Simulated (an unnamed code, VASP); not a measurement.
## SbAs: VASP beside the unnamed code

```
Sb As
1.0
     4.91233    0.00000    0.00000
    -2.45616    4.25420    0.00000
     0.00000    0.00000   31.36000
Sb As
2 2
Direct
  0.00000 0.00000 0.26017
  0.66667 0.33333 0.31381
  0.33333 0.66667 0.24748
  0.33333 0.66667 0.32650
```

Alike in both runs: functional PBE; dispersion D3(BJ); k mesh 12 × 12 × 1; occupations gaussian, width 0.1 eV; no spin polarisation.

The unnamed code relaxed the structure, and its values are those at the end. VASP's run is a single point on that final structure, the one shown.

```csv
,VASP,unnamed code
version,VASP 6.6.1,unnamed code
potentials or method,"VASP PAW PBE potentials, release 64 (Sb, As)","scalar-relativistic, plane waves, PAW"
plane-wave cutoff (eV),520,420
valence electrons in the cell,20,60
```

```csv
,VASP,unnamed code,unnamed code less VASP
gap on the k mesh at the Fermi level (eV),none,none,-
rms of the force components (eV/Å),0.011,0.002,-0.0090
```

A gap of «none» marks a metal or a gap that the smearing closes. The two sets of potentials don't hold the same shells in valence.

Spin-orbit coupling is left out, which matters for the levels of Sb.

Time and hardware:

- unnamed code: 117 s of wall time on 1 thread of an Arm Neoverse V2, started by `dft run input.yaml --threads 1 --pin off --max-ram 2048MiB --backend cpu --events-out ev --progress --plain --runs-dir out`.

Each run was timed once on a host shared with other jobs, which can slow it. The unnamed code's time covers its whole relaxation, of 4 steps. The unnamed code was a development build.
